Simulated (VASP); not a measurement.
Method: PBE GGA, VASP's PBE PAW potentials (set 64) (plane waves; VASP).

A VASP calculation is set up with these files.

File POSCAR:
```
ZnSe
1.0
  0.0000000000   2.8479036211   2.8479036211
  2.8479036211   0.0000000000   2.8479036211
  2.8479036211   2.8479036211   0.0000000000
Zn Se
1 1
Cartesian
  0.0000000000   0.0000000000   0.0000000000
  1.4239518105   1.4239518105   1.4239518105
```

KPOINTS:
```
K-points
0
G
  7 7 7
0 0 0
```

### INCAR
```
NELM=100   # most electronic steps
LREAL=.False.
ALGO=Normal
ISIF=2   # forces and stress, cell fixed
GGA=PE   # PBE
SIGMA=0.05
EDIFF=1E-8   # SCF stop (eV)
PREC=Accurate
IBRION=1   # quasi-Newton
ISMEAR=0
NSW=30   # most ionic steps
EDIFFG=-0.001
ENCUT=400
LWAVE=.False.
LASPH=.True.   # aspherical one-centre terms
LMAXMIX=4   # l cut-off of mixed one-centre charges
LCHARG=.False.
SYSTEM=ZnSe
```

POTCAR, in this order: Zn Se (PBE.64 set). Program: vasp_std.

What VASP printed:

**OUTCAR**
```
 ion  position               nearest neighbor table
   1  0.000  0.000  0.000-   2 2.47   2 2.47   2 2.47   2 2.47
   2  0.250  0.250  0.250-   1 2.47   1 2.47   1 2.47   1 2.47
  LATTYP: Found a face centered cubic cell.
 ALAT       =     5.6958072422
 Subroutine PRICEL returns:
 Original cell was already a primitive cell.
 Subroutine GETGRP returns: Found 24 space group operations
The static configuration has the point symmetry T_d .
The dynamic configuration has the point symmetry T_d .
 Subroutine INISYM returns: Found 24 space group operations
 Subroutine IBZKPT returns following result:
 Found     20 irreducible k-points:

 Following reciprocal coordinates:
            Coordinates               Weight
  0.000000  0.000000  0.000000      1.000000
  0.142857  0.000000  0.000000      8.000000
  0.285714  0.000000  0.000000      8.000000
  0.428571  0.000000  0.000000      8.000000
  0.142857  0.142857  0.000000      6.000000
  0.285714  0.142857  0.000000     24.000000
  0.428571  0.142857  0.000000     24.000000
 -0.428571  0.142857  0.000000     24.000000
 -0.285714  0.142857  0.000000     24.000000
 -0.142857  0.142857  0.000000     12.000000
  0.285714  0.285714  0.000000      6.000000
  0.428571  0.285714  0.000000     24.000000
 -0.428571  0.285714  0.000000     24.000000
 -0.285714  0.285714  0.000000     12.000000
  0.428571  0.428571  0.000000      6.000000
 -0.428571  0.428571  0.000000     12.000000
  0.428571  0.285714  0.142857     24.000000
 -0.428571  0.285714  0.142857     48.000000
 -0.428571  0.428571  0.142857     24.000000
 -0.285714  0.428571  0.142857     24.000000
   k-points           NKPTS =     20   k-points in BZ     NKDIM =     20   number of bands    NBANDS=     13
   number of dos      NEDOS =    301   number of ions     NIONS =      2
   total plane-waves  NPLWV =  21952
   dimension x,y,z NGX =    28 NGY =   28 NGZ =   28
...
```

OSZICAR:
```
       N       E                     dE             d eps       ncg     rms          rms(c)
DAV:   1     0.774598244250E+02    0.77460E+02   -0.78617E+03   528   0.133E+03
DAV:   2    -0.152260576019E+01   -0.78982E+02   -0.75723E+02   575   0.249E+02
DAV:   3    -0.627473449111E+01   -0.47521E+01   -0.47374E+01   630   0.628E+01
DAV:   4    -0.631433204594E+01   -0.39598E-01   -0.39592E-01   580   0.638E+00
DAV:   5    -0.631455080043E+01   -0.21875E-03   -0.21875E-03   595   0.437E-01    0.483E+00
DAV:   6    -0.604210718860E+01    0.27244E+00   -0.69209E-01   752   0.288E+01    0.365E+00
DAV:   7    -0.602491311410E+01    0.17194E-01   -0.19071E-01   560   0.438E+00    0.153E+00
DAV:   8    -0.602508670114E+01   -0.17359E-03   -0.42069E-03   626   0.658E-01    0.467E-01
DAV:   9    -0.602534640473E+01   -0.25970E-03   -0.11097E-03   575   0.290E-01    0.687E-02
DAV:  10    -0.602543466087E+01   -0.88256E-04   -0.13576E-04   588   0.110E-01    0.174E-02
DAV:  11    -0.602544812744E+01   -0.13467E-04   -0.29503E-05   565   0.499E-02    0.569E-03
DAV:  12    -0.602544947370E+01   -0.13463E-05   -0.36117E-06   610   0.190E-02    0.416E-03
DAV:  13    -0.602544947903E+01   -0.53278E-08   -0.63850E-07   540   0.895E-03    0.669E-04
DAV:  14    -0.602544951356E+01   -0.34536E-07   -0.49772E-08   675   0.418E-03    0.288E-04
DAV:  15    -0.602544952655E+01   -0.12991E-07   -0.76335E-09   385   0.166E-03    0.832E-05
DAV:  16    -0.602544953211E+01   -0.55527E-08   -0.12184E-09   310   0.398E-04
   1 F= -.60254495E+01 E0= -.60254495E+01  d E =-.602545E+01
```

OUTCAR:
```
------------------------ aborting loop because EDIFF is reached ----------------------------------------
  FORCE on cell =-STRESS in cart. coord.  units (eV):
  Direction    XX          YY          ZZ          XY          YZ          ZX
  --------------------------------------------------------------------------------------
  Total        0.3312029      0.3312029      0.3312029      0.0000000     -0.0000000      0.0000000
  in kB       11.4867935     11.4867935     11.4867935      0.0000000     -0.0000000      0.0000000
  external PRESSURE =      11.4867935 kB  Pullay stress =       0.0000000 kB
  volume of cell :       46.20
      direct lattice vectors                 reciprocal lattice vectors
     0.000000000  2.847903621  2.847903621    -0.175567739  0.175567739  0.175567739
     2.847903621  0.000000000  2.847903621     0.175567739 -0.175567739  0.175567739
     2.847903621  2.847903621  0.000000000     0.175567739  0.175567739 -0.175567739
  FREE ENERGIE OF THE ION-ELECTRON SYSTEM (eV)
  ---------------------------------------------------
  free  energy   TOTEN  =        -6.0254495321 eV

  energy  without entropy=       -6.0254495321  energy(sigma->0) =       -6.02544953

 reached required accuracy - stopping structural energy minimisation
```
(Selected blocks of OUTCAR.)

The compound is ZnSe in the zinc blende structure. This cell is one point of a volume scan, at 0.98 of the reference volume.
